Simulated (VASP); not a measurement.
# A VASP study of Mn2Ga2S5 (PBEsol + U): structure first, properties next, part 4 of 8

Wanted: the relaxed cell of Mn2Ga2S5 and its properties. The start is a computed cell from the Materials Project.

VASP 6.6.1; PBEsol, DFT+U (Mn d 3 eV), spin-polarised from a ferromagnetic start; plane waves and PAW (Mn_pv, Ga_d, S).

Still holding for the runs below: The magnetic state follows from one typed start and may not be the lowest. The valence top and the conduction bottom belong to opposite spins.

So far, gap on the k-mesh (eV): step 2 (full relaxation (PBEsol + U)) 0.103; step 3 (second relaxation) 0.101. The relaxed cell has a = 3.678, c = 15.262 Å (conventional setting).

### 4. Single point with fields (PBEsol + U)

A single point on the relaxed cell gives a clean self-consistent state, with density, ELF and potential written out.

INCAR

```
SYSTEM = Mn2Ga2S5
PREC = Accurate
ENCUT = 400
EDIFF = 1E-06
NELM = 100
ISMEAR = 0
SIGMA = 0.05
LREAL = .FALSE.
ALGO = Normal
GGA = PS
NBANDS = 60
ISPIN = 2
MAGMOM = 4 4 0 0 0 0 0 0 0
LDAU = .TRUE.
LDAUTYPE = 2
LDAUL = 2 -1 -1
LDAUU = 3 0 0
LDAUJ = 0 0 0
LDAUPRINT = 1
LASPH = .TRUE.
LMAXMIX = 4
LORBIT = 11
LWAVE = .FALSE.
LCHARG = .TRUE.
ISIF = 2
LELF = .TRUE.
LVHAR = .TRUE.
```

POSCAR

```
Mn2Ga2S5
1.0
    3.6777737886      0.0000000000      0.0000000000
   -1.8388868943      3.1850455303      0.0000000000
    0.0000000000      0.0000000000     15.2622548841
Mn Ga S
2 2 5
Direct
    0.3333333300      0.6666666700      0.4010638604
    0.6666666700      0.3333333300      0.5989361396
    0.3333333300      0.6666666700      0.8300474443
    0.6666666700      0.3333333300      0.1699525557
    0.0000000000      0.0000000000      0.5000000000
    0.3333333300      0.6666666700      0.6865869168
    0.6666666700      0.3333333300      0.3134130832
    0.3333333300      0.6666666700      0.1040994501
    0.6666666700      0.3333333300      0.8959005499
```

KPOINTS

```
Automatic mesh
0
Gamma
6 6 2
0 0 0
```

The projector-augmented-wave data sets are Mn_pv, Ga_d and S (PBE family, release 64).

The run is started by

```
$ mpirun -np 8 vasp_std
```

What it wrote:

```text
[banner, memory and clock lines left out]
running    8 mpi-ranks, on    1 nodes
 distrk:  each k-point on    8 cores,    1 groups
 distr:  one band on    1 cores,    8 groups

 POSCAR found type information on POSCAR MnGaS
 POSCAR found :  3 types and       9 ions
 [... a notice as in an earlier step ...]

 [... a notice as in an earlier step ...]

 LDA part: xc-table for (Slater+PW92), standard interpolation
|                                                                             |
|           W    W    AA    RRRRR   N    N  II  N    N   GGGG   !!!           |
|           W    W   A  A   R    R  NN   N  II  NN   N  G    G  !!!           |
|           W    W  A    A  R    R  N N  N  II  N N  N  G       !!!           |
|           W WW W  AAAAAA  RRRRR   N  N N  II  N  N N  G  GGG   !            |
|           WW  WW  A    A  R   R   N   NN  II  N   NN  G    G                |
|           W    W  A    A  R    R  N    N  II  N    N   GGGG   !!!           |
|                                                                             |
|     The number of bands has been changed from the values supplied in        |
|     The orbitals not found in the WAVECAR file will be initialized with     |
|     random numbers, which is usually adequate. For correlated               |
|     calculations, however, you should redo the groundstate calculation.     |
|     I found NBANDS = 60. Now, NBANDS = 64.                                  |
|                                                                             |

 POSCAR, INCAR and KPOINTS ok, starting setup
 FFT: planning ... GRIDC
 FFT: planning ... GRID_SOFT
 FFT: planning ... GRID
 WAVECAR not read
 entering main loop
       N       E                     dE             d eps       ncg     rms          rms(c)
DAV:   1     0.818866147808E+03    0.81887E+03   -0.33132E+04  4352   0.140E+03
DAV:   2     0.792885430644E+02   -0.73958E+03   -0.67431E+03  3736   0.476E+02
DAV:   3    -0.438755789499E+02   -0.12316E+03   -0.11960E+03  4032   0.150E+02
DAV:   4    -0.517616551437E+02   -0.78861E+01   -0.78153E+01  4472   0.407E+01
DAV:   5    -0.520032347764E+02   -0.24158E+00   -0.24124E+00  4472   0.709E+00    0.215E+01
DAV:   6    -0.512110622414E+02    0.79217E+00   -0.23946E+01  4216   0.356E+01    0.227E+01
DAV:   7    -0.513572927715E+02   -0.14623E+00   -0.31008E+00  4168   0.108E+01    0.127E+01
DAV:   8    -0.511345330338E+02    0.22276E+00   -0.58586E-01  4736   0.732E+00    0.675E+00
DAV:   9    -0.512195007580E+02   -0.84968E-01   -0.38191E-01  4912   0.372E+00    0.194E+00
DAV:  10    -0.512277961057E+02   -0.82953E-02   -0.15800E-01  4208   0.266E+00    0.104E+00
DAV:  11    -0.512366007465E+02   -0.88046E-02   -0.12841E-02  4688   0.499E-01    0.561E-01
DAV:  12    -0.512439921377E+02   -0.73914E-02   -0.44576E-03  4112   0.260E-01    0.305E-01
DAV:  13    -0.512463142896E+02   -0.23222E-02   -0.83913E-04  4600   0.162E-01    0.193E-01
DAV:  14    -0.512474684736E+02   -0.11542E-02   -0.27736E-04  4256   0.823E-02    0.126E-01
DAV:  15    -0.512483745024E+02   -0.90603E-03   -0.60202E-04  4096   0.941E-02    0.486E-02
DAV:  16    -0.512484179061E+02   -0.43404E-04   -0.55206E-05  4640   0.292E-02    0.257E-02
DAV:  17    -0.512484324838E+02   -0.14578E-04   -0.13384E-05  3856   0.188E-02    0.144E-02
DAV:  18    -0.512484344965E+02   -0.20126E-05   -0.24759E-06  3848   0.760E-03    0.713E-03
DAV:  19    -0.512484348545E+02   -0.35801E-06   -0.56072E-07  2488   0.305E-03
   1 F= -.51248435E+02 E0= -.51248293E+02  d E =-.283999E-03  mag=     9.9965
```

The job ended after 40 s (8 MPI ranks of AMD EPYC 7R13 (Zen 3), shared host; peak memory 1.1 GiB).

From OUTCAR (step 4):

```text
  LATTYP: Found a hexagonal cell.
 ALAT       =     3.6777737886
 C/A-ratio  =     4.1498623247

The static configuration has the point symmetry D_3d.

 Found     14 irreducible k-points:

   k-points           NKPTS =     14   k-points in BZ     NKDIM =     14   number of bands    NBANDS=     64

   ENCUT  =  400.0 eV  29.40 Ry    5.42 a.u.   6.00  6.00 24.89*2*pi/ulx,y,z

   NELECT =      82.0000    total number of electrons

atom =   1  type =  1  l = 2

 onsite density matrix

spin component  1

  0.9314 -0.0000  0.0000  0.0104 -0.0000
 -0.0000  0.9433 -0.0000  0.0000  0.0104
  0.0000 -0.0000  0.9231 -0.0000 -0.0000
  0.0104  0.0000 -0.0000  0.9433 -0.0000
 -0.0000  0.0104 -0.0000 -0.0000  0.9314

spin component  2

  0.0462  0.0000 -0.0000  0.0384 -0.0000
  0.0000  0.0739 -0.0000 -0.0000  0.0384
 -0.0000 -0.0000  0.0152  0.0000 -0.0000
  0.0384 -0.0000  0.0000  0.0739  0.0000
 -0.0000  0.0384 -0.0000  0.0000  0.0462

 occupancies and eigenvectors

  o =  0.0152  v =  0.0000  0.0000  0.0000  0.0000  0.0000  0.0000 -0.0000  1.0000 -0.0000  0.0000      0.0000  0.0000  0.0000  0.0000  0.0000  0.0000  0.0000  0.0000  0.0000  0.0000
  o =  0.0193  v =  0.0000  0.0000  0.0000  0.0000  0.0000  0.0048 -0.5748 -0.0000 -0.0034  0.8182      0.0000  0.0000  0.0000  0.0000  0.0000  0.0000  0.0000  0.0000  0.0000  0.0000
  o =  0.0193  v =  0.0000  0.0000  0.0000  0.0000  0.0000  0.8182  0.0034 -0.0000 -0.5748 -0.0048      0.0000  0.0000  0.0000  0.0000  0.0000  0.0000  0.0000  0.0000  0.0000  0.0000
  o =  0.1008  v =  0.0000  0.0000  0.0000  0.0000  0.0000  0.0016 -0.8183  0.0000  0.0023 -0.5748      0.0000  0.0000  0.0000  0.0000  0.0000  0.0000  0.0000  0.0000  0.0000  0.0000
  o =  0.1008  v =  0.0000  0.0000  0.0000  0.0000  0.0000 -0.5748 -0.0023  0.0000 -0.8183 -0.0016      0.0000  0.0000  0.0000  0.0000  0.0000  0.0000  0.0000  0.0000  0.0000  0.0000
  o =  0.9231  v = -0.0000 -0.0000  1.0000  0.0000  0.0000  0.0000  0.0000  0.0000  0.0000  0.0000      0.0000  0.0000  0.0000  0.0000  0.0000  0.0000  0.0000  0.0000  0.0000  0.0000
  o =  0.9254  v = -0.0012  0.5014  0.0000  0.0007 -0.8652  0.0000  0.0000  0.0000  0.0000  0.0000      0.0000  0.0000  0.0000  0.0000  0.0000  0.0000  0.0000  0.0000  0.0000  0.0000
  o =  0.9254  v = -0.8652 -0.0007 -0.0000  0.5014  0.0012  0.0000  0.0000  0.0000  0.0000  0.0000      0.0000  0.0000  0.0000  0.0000  0.0000  0.0000  0.0000  0.0000  0.0000  0.0000
  o =  0.9493  v =  0.0000  0.8652 -0.0000  0.0000  0.5014  0.0000  0.0000  0.0000  0.0000  0.0000      0.0000  0.0000  0.0000  0.0000  0.0000  0.0000  0.0000  0.0000  0.0000  0.0000
  o =  0.9493  v =  0.5014 -0.0000 -0.0000  0.8652 -0.0000  0.0000  0.0000  0.0000  0.0000  0.0000      0.0000  0.0000  0.0000  0.0000  0.0000  0.0000  0.0000  0.0000  0.0000  0.0000

atom =   2  type =  1  l = 2

 onsite density matrix

spin component  1

spin component  2

 occupancies and eigenvectors

  o =  0.0152  v =  0.0000  0.0000  0.0000  0.0000  0.0000  0.0000 -0.0000  1.0000 -0.0000  0.0000      0.0000  0.0000  0.0000  0.0000  0.0000  0.0000  0.0000  0.0000  0.0000  0.0000
  o =  0.0193  v =  0.0000  0.0000  0.0000  0.0000  0.0000  0.1035 -0.5702 -0.0000 -0.0727  0.8117      0.0000  0.0000  0.0000  0.0000  0.0000  0.0000  0.0000  0.0000  0.0000  0.0000
  o =  0.0193  v =  0.0000  0.0000  0.0000  0.0000  0.0000  0.8117  0.0727  0.0000 -0.5702 -0.1035      0.0000  0.0000  0.0000  0.0000  0.0000  0.0000  0.0000  0.0000  0.0000  0.0000
  o =  0.1008  v =  0.0000  0.0000  0.0000  0.0000  0.0000  0.0014 -0.8183  0.0000  0.0019 -0.5748      0.0000  0.0000  0.0000  0.0000  0.0000  0.0000  0.0000  0.0000  0.0000  0.0000
  o =  0.1008  v =  0.0000  0.0000  0.0000  0.0000  0.0000 -0.5748 -0.0019  0.0000 -0.8183 -0.0014      0.0000  0.0000  0.0000  0.0000  0.0000  0.0000  0.0000  0.0000  0.0000  0.0000
  o =  0.9231  v =  0.0000  0.0000 -1.0000  0.0000 -0.0000  0.0000  0.0000  0.0000  0.0000  0.0000      0.0000  0.0000  0.0000  0.0000  0.0000  0.0000  0.0000  0.0000  0.0000  0.0000
  o =  0.9254  v =  0.0000 -0.5014 -0.0000  0.0000  0.8652  0.0000  0.0000  0.0000  0.0000  0.0000      0.0000  0.0000  0.0000  0.0000  0.0000  0.0000  0.0000  0.0000  0.0000  0.0000
  o =  0.9254  v = -0.8652 -0.0000  0.0000  0.5014 -0.0000  0.0000  0.0000  0.0000  0.0000  0.0000      0.0000  0.0000  0.0000  0.0000  0.0000  0.0000  0.0000  0.0000  0.0000  0.0000
  o =  0.9493  v =  0.0000 -0.8652  0.0000 -0.0000 -0.5014  0.0000  0.0000  0.0000  0.0000  0.0000      0.0000  0.0000  0.0000  0.0000  0.0000  0.0000  0.0000  0.0000  0.0000  0.0000
  o =  0.9493  v =  0.5014 -0.0000  0.0000  0.8652 -0.0000  0.0000  0.0000  0.0000  0.0000  0.0000      0.0000  0.0000  0.0000  0.0000  0.0000  0.0000  0.0000  0.0000  0.0000  0.0000

 E-fermi :   5.4147

 spin component 1
 k-point     1 :       0.0000    0.0000    0.0000
  band No.  band energies     occupation
    ...
     42       3.9773      1.00000
     43       4.6265      1.00000
     44       4.6265      1.00000
     45       5.3517      0.96253
     46       5.3517      0.96253
     47       5.4970      0.00993
     48       6.0058      0.00000
     49       8.2126      0.00000
     50       8.8328      0.00000
     51       9.1400      0.00000
    ...

 k-point     3 :       0.3333    0.0000    0.0000
  band No.  band energies     occupation
    ...
     42       3.0166      1.00000
     43       3.3043      1.00000
     44       4.0706      1.00000
     45       4.1979      1.00000
     46       5.2291      1.00000
     47       6.3705      0.00000
     48       6.6191      0.00000
     49       7.4664      0.00000
     50       8.2097      0.00000
     51       8.7728      0.00000
    ...

 k-point     4 :       0.5000   -0.0000    0.0000
  band No.  band energies     occupation
    ...
     42       2.4982      1.00000
     43       2.8058      1.00000
     44       3.8788      1.00000
     45       4.5804      1.00000
     46       5.2417      1.00000
     47       6.0134      0.00000
     48       6.4254      0.00000
     49       6.9003      0.00000
     50       7.6442      0.00000
     51       8.2922      0.00000
    ...

 k-point     5 :       0.1667    0.1667    0.0000
  band No.  band energies     occupation
    ...
     42       3.1575      1.00000
     43       3.2292      1.00000
     44       4.2127      1.00000
     45       4.2767      1.00000
     46       4.6774      1.00000
     47       7.4074      0.00000
     48       7.4413      0.00000
     49       8.2511      0.00000
     50       8.5753      0.00000
     51       9.0057      0.00000
    ...

  Total        0.0329510      0.0329510     -0.0076189      0.0000000      0.0000000      0.0000000
  in kB        0.2952972      0.2952972     -0.0682780      0.0000000      0.0000000      0.0000000
  external PRESSURE =       0.1741054 kB  Pullay stress =       0.0000000 kB

  energy-cutoff  :      400.00
  volume of cell :      178.78
      direct lattice vectors                 reciprocal lattice vectors
     3.677773789  0.000000000  0.000000000     0.271903618  0.156983627  0.000000000
    -1.838886894  3.185045530  0.000000000     0.000000000  0.313967254  0.000000000
     0.000000000  0.000000000 15.262254884     0.000000000  0.000000000  0.065521118

 POSITION                                       TOTAL-FORCE (eV/Angst)
 -----------------------------------------------------------------------------------
     -0.00000      2.12336      6.12114         0.000000     -0.000000     -0.004158
      1.83889      1.06168      9.14112        -0.000000      0.000000      0.004158
     -0.00000      2.12336     12.66840         0.000000      0.000000      0.002982
      1.83889      1.06168      2.59386         0.000000      0.000000     -0.002982
      0.00000      0.00000      7.63113        -0.000000      0.000000      0.000000
     -0.00000      2.12336     10.47886        -0.000000      0.000000      0.002367
      1.83889      1.06168      4.78339         0.000000     -0.000000     -0.002367
     -0.00000      2.12336      1.58879        -0.000000     -0.000000      0.004371
      1.83889      1.06168     13.67346         0.000000      0.000000     -0.004371
 -----------------------------------------------------------------------------------
    total drift:                                0.000000      0.000000     -0.000000

  FREE ENERGIE OF THE ION-ELECTRON SYSTEM (eV)
  ---------------------------------------------------
  free  energy   TOTEN  =       -51.2484348545 eV

  energy  without entropy=      -51.2481508551  energy(sigma->0) =      -51.24829285

 total charge
# of ion       s       p       d       tot
------------------------------------------
    1        0.233   6.195   4.909  11.336
    2        0.233   6.195   4.909  11.336
    3        0.832   0.770  10.057  11.659
    4        0.832   0.770  10.057  11.659
    5        1.319   2.422   0.000   3.740
    6        1.320   2.435   0.000   3.755
    7        1.320   2.435   0.000   3.755
    8        1.338   2.355   0.000   3.692
    9        1.338   2.355   0.000   3.692
--------------------------------------------------
tot          8.762  25.931  29.932  64.626

[... 4 parts as in an earlier step ...]

[... 10 further parts left out ...]
```

With spin, VASP writes an ELF for each channel.

This step gave:

* SCF cycles: 19
* bands: 64
* free energy (TOTEN): -51.2484 eV
* energy at zero smearing: -51.2483 eV
* pressure: 0.01741 GPa
* gap on the k-mesh: 0.1008 eV

Valence electrons inside each PAW sphere by angular momentum. Sphere charges, by row:

```csv
atom,s (e),p (e),d (e),tot (e)
Mn1,0.233,6.195,4.909,11.34
Mn2,0.233,6.195,4.909,11.34
Ga3,0.832,0.77,10.06,11.66
Ga4,0.832,0.77,10.06,11.66
S5,1.319,2.422,0,3.74
S6,1.32,2.435,0,3.755
S7,1.32,2.435,0,3.755
S8,1.338,2.355,0,3.692
S9,1.338,2.355,0,3.692
```

Spin density in the ac plane at fractional y = 0.333, with atoms of Mn and Ga and S within 0.2 Å of it.

Ten even steps from '_' (0.0 e/Å³) to '@' (5.9 e/Å³), each cell a mean:
```
____________________________
____________________________
____________________________
____________________________
____________________________
____________________________
____________________________
____________________________
________________..::::..____
______________::**@@%%--..__
________________..::..______
____________________________
____________________________
____________________________
____________________________
____________________________
____________________________
____________________________
____________________________
____________________________
____________________________
____________________________
____________________________
____________________________
```
Columns run along a (3.7 Å), rows up along c (15.3 Å). Atoms in or near the plane, at fractional coordinates: Mn at (0.67, 0.60), Ga at (0.67, 0.17), S at (0.67, 0.31), S at (0.67, 0.90).

Valence density in the ac plane at fractional y = 0.333, with atoms of Mn and Ga and S within 0.2 Å of it. It is the smooth field of the valence electrons, not physical close to the nuclei.

Ten steps, logarithmic in the rise over the least value, from '0' (0 e/Å³) to '9' (15 e/Å³), each cell a mean:
```
00000011222110
10001134444432
21111234323443
21111233444332
11111111111111
01111000000000
11221100000001
22222111111111
11111124677532
11111147999852
11111124666421
22222111111111
22222110000011
11221100000001
11111112222211
11111234444432
11001234323443
10000123444332
00000123455421
11111146899752
22222235788642
22222211222111
11111000000000
00000000000000
```
Columns run along a (3.7 Å), rows up along c (15.3 Å). Atoms in or near the plane, at fractional coordinates: Mn at (0.67, 0.60), Ga at (0.67, 0.17), S at (0.67, 0.31), S at (0.67, 0.90).

ELF of down spins in the ac plane at fractional y = 0.333, with atoms of Mn and Ga and S within 0.2 Å of it. It is the smooth field of the valence electrons, not physical close to the nuclei.

Values, 24 rows by 14 columns, each cell a mean:
```
0.14 0.04 0.02 0.03 0.09 0.27 0.53 0.72 0.83 0.87 0.86 0.77 0.61 0.39
0.46 0.18 0.07 0.11 0.34 0.66 0.83 0.88 0.87 0.85 0.86 0.88 0.86 0.76
0.56 0.30 0.17 0.23 0.46 0.72 0.83 0.80 0.60 0.40 0.49 0.74 0.83 0.79
0.41 0.26 0.21 0.23 0.34 0.55 0.74 0.79 0.77 0.73 0.75 0.79 0.77 0.66
0.21 0.20 0.20 0.20 0.21 0.24 0.31 0.37 0.43 0.44 0.44 0.40 0.34 0.27
0.23 0.30 0.33 0.32 0.26 0.17 0.09 0.06 0.04 0.04 0.04 0.05 0.07 0.12
0.56 0.63 0.65 0.64 0.59 0.47 0.29 0.15 0.06 0.03 0.04 0.09 0.22 0.39
0.76 0.80 0.80 0.80 0.78 0.69 0.47 0.22 0.07 0.03 0.04 0.13 0.36 0.62
0.54 0.61 0.63 0.62 0.58 0.40 0.17 0.17 0.24 0.24 0.24 0.21 0.13 0.27
0.11 0.17 0.18 0.18 0.14 0.06 0.13 0.34 0.17 0.03 0.08 0.33 0.23 0.05
0.43 0.51 0.53 0.53 0.47 0.30 0.12 0.15 0.23 0.24 0.24 0.19 0.11 0.22
0.71 0.77 0.79 0.78 0.74 0.64 0.41 0.18 0.06 0.03 0.05 0.13 0.33 0.55
0.68 0.76 0.79 0.78 0.72 0.58 0.36 0.17 0.07 0.05 0.06 0.13 0.29 0.49
0.27 0.30 0.31 0.30 0.28 0.20 0.13 0.09 0.08 0.08 0.08 0.08 0.11 0.18
0.13 0.04 0.03 0.04 0.09 0.23 0.42 0.52 0.56 0.56 0.56 0.54 0.47 0.33
0.59 0.25 0.08 0.16 0.46 0.76 0.86 0.86 0.77 0.67 0.72 0.83 0.87 0.83
0.66 0.32 0.11 0.21 0.54 0.79 0.85 0.81 0.59 0.38 0.48 0.75 0.85 0.83
0.37 0.15 0.05 0.09 0.27 0.53 0.70 0.77 0.80 0.80 0.80 0.79 0.73 0.62
0.15 0.08 0.05 0.06 0.12 0.23 0.32 0.39 0.42 0.43 0.43 0.40 0.35 0.28
0.28 0.31 0.31 0.31 0.30 0.25 0.26 0.18 0.07 0.09 0.07 0.13 0.24 0.25
0.55 0.62 0.63 0.62 0.59 0.45 0.32 0.25 0.15 0.11 0.12 0.20 0.29 0.37
0.63 0.69 0.70 0.69 0.66 0.54 0.37 0.25 0.20 0.19 0.19 0.21 0.30 0.46
0.47 0.60 0.65 0.62 0.53 0.36 0.19 0.10 0.06 0.05 0.05 0.07 0.13 0.27
0.09 0.15 0.20 0.18 0.12 0.06 0.04 0.07 0.12 0.15 0.14 0.08 0.05 0.04
```
Columns run along a (3.7 Å), rows up along c (15.3 Å). Atoms in or near the plane, at fractional coordinates: Mn at (0.67, 0.60), Ga at (0.67, 0.17), S at (0.67, 0.31), S at (0.67, 0.90).

In this run the pressure is 0.02 GPa, small enough to go on.

(Part 4 of 8 ends here.)

[Lines on the potential files, build, host, timing and source positions are cut from VASP's logs without a mark.]

[Logs are printed without paths, hosts, clocks, repeated set-up lines and the standing remarks that a program may print on its own settings, such as how far it seeks lower states.]

[Hosts, paths, dates, database ids (printed as entryN), source tags and the programs' standing remarks are cut or masked in the printed files.]

[A measured line is paired with the nearest computed mode of its activity, which favours agreement.]

[In band tables of VASP the shares of atoms and orbitals are scaled to a sum of 1 inside the atoms' spheres.]
